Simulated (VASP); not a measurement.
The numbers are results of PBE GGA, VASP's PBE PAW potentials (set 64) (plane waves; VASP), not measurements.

The input files of a VASP run:

File KPOINTS:
```
Automatic mesh
0
Gamma
5 8 5
0 0 0
```

INCAR:
```
LMAXMIX=4   ! l cut-off of mixed one-centre charges
LREAL=F
PREC=Accurate
LASPH=T   ! aspherical one-centre terms
NELM=100
ALGO=Normal
GGA=PE   ! PBE
SYSTEM=SiNi
LWAVE=F
ENCUT=300   ! plane-wave cut-off (eV)
ISMEAR=-1
ISIF=2   ! forces and stress, cell fixed
LCHARG=F
EDIFF=1E-6   ! SCF stop (eV)
SIGMA=0.1   ! width (eV)
```

POSCAR:
```
SiNi
10.9557580
  0.4615568361   0.0000000000   0.0000000000
  0.0000000000   0.2981536284   0.0000000000
  0.0000000000   0.0000000000   0.5000000000
Si Ni
4 4
Direct
  0.8210900000   0.7500000000   0.5823200000
  0.1789100000   0.2500000000   0.4176800000
  0.6789100000   0.2500000000   0.0823200000
  0.3210900000   0.7500000000   0.9176800000
  0.5079500000   0.2500000000   0.6885200000
  0.4920500000   0.7500000000   0.3114800000
  0.9920500000   0.7500000000   0.1885200000
  0.0079500000   0.2500000000   0.8114800000
```

POTCAR, in this order: Si Ni (PBE.64 set). Program: vasp_std.

What will the output report for the number of irreducible k-points (NKPTS), largest plane-wave count, number of space-group operations, FFT grid (NGX, NGY, NGZ)?

```
Property                                       Value
--------------------------------------  ------------
number of irreducible k-points (NKPTS)            45
largest plane-wave count                        1083
number of space-group operations                   8
FFT grid (NGX, NGY, NGZ)                30 × 18 × 32
```

The structure is orthorhombic NiSi (Pnma) from a computed database, with its cell scaled to a compressed volume (the run gives a pressure of about 16 GPa). The cell was not relaxed at this level. The run is not spin-polarised, so no magnetic state was tried.
